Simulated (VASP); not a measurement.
VASP runs on Rb₂HgF₄ (space group I4/mmm) share one base input (LDA (Ceperley-Alder, Perdew-Zunger), plane waves, VASP's LDA PAW potentials (set 64)) and change the settings named in each case.

### POSCAR
```
Rb2HgF4
1
   -2.3447650000     2.3447650000     7.0427830000
    2.3447650000    -2.3447650000     7.0427830000
    2.3447650000     2.3447650000    -7.0427830000
Rb Hg F
2 1 4
Direct
  0.3591400000   0.3591400000   0.0000000000
  0.6408600000   0.6408600000   0.0000000000
  0.0000000000   0.0000000000   0.0000000000
  0.1638400000   0.1638400000   0.0000000000
  0.8361600000   0.8361600000   0.0000000000
  0.0000000000   0.5000000000   0.5000000000
  0.5000000000   0.0000000000   0.5000000000
```

### INCAR
```
! general
SYSTEM =Rb2HgF4
PREC   =Accurate
ENCUT  =400
LREAL  =.FALSE.
LASPH  =.TRUE.

! electronic loop
EDIFF  =1E-6
NELM   =100
ALGO   =Normal
LMAXMIX=6

! smearing
ISMEAR =-1
SIGMA  =0.01

! ions
ISIF   =2

! output
LWAVE  =.FALSE.
LCHARG =.FALSE.
```

**KPOINTS**
```
Automatic mesh
0
Gamma
5 5 5
0 0 0
```

POTCAR, in this order: Rb_sv Hg F (LDA.64 set). Program: vasp_std.

```csv
change,E(σ→0) (eV/atom),pressure (GPa)
base run,-3.9210,-9.91
"GGA = PS, POTCAR Rb_sv Hg F (PBE.64 set)",[?],[?]
"GGA_COMPAT = .FALSE., LNONCOLLINEAR = .TRUE., LSORBIT = .TRUE., MAGMOM = 0.0 0.0 0.0 0.0 0.0 0.0 0.0 0.0 0.0 0.0 0.0 0.0 0.0 0.0 0.0 0.0 0.0 0.0 0.0 0.0 0.0, program vasp_ncl",-3.9620,-9.97
KPOINTS 7×7×7 Γ-centred mesh,-3.9211,-9.90
```

Task: Fill in the missing entries.

Result: 
- GGA = PS, POTCAR Rb_sv Hg F (PBE.64 set), E(σ→0) (eV/atom): -3.6507
- GGA = PS, POTCAR Rb_sv Hg F (PBE.64 set), pressure (GPa): -7.57

Energies of different potentials or functionals have different zeros.   At this cut-off the pressure may carry a Pulay error.

The structure comes from a computed database's Rb2HgF4 entry; how it stands against other phases isn't given here. The cell was not relaxed at this level, its lattice was scaled by up to 2.5 %.
